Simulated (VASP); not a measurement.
Calculation: PBE GGA, VASP's PBE PAW potentials (set 64) (plane waves; VASP).

Gaps are without spin-orbit coupling. No dispersion correction was used, so the relaxed layers of WSe2 lie too far apart (c = 14.76 Å), which makes its gap wider than at the real layer spacing.

Order these relaxed crystals by band gap, smallest first: WSe2, P6_3/mmc (194); GaP, F-43m (216); ZnGeP2, I-42d (122); CsI, Pm-3m (221).

ZnGeP2, I-42d (122) (1.16 eV), WSe2, P6_3/mmc (194) (1.43 eV), GaP, F-43m (216) (1.59 eV), CsI, Pm-3m (221) (3.67 eV)
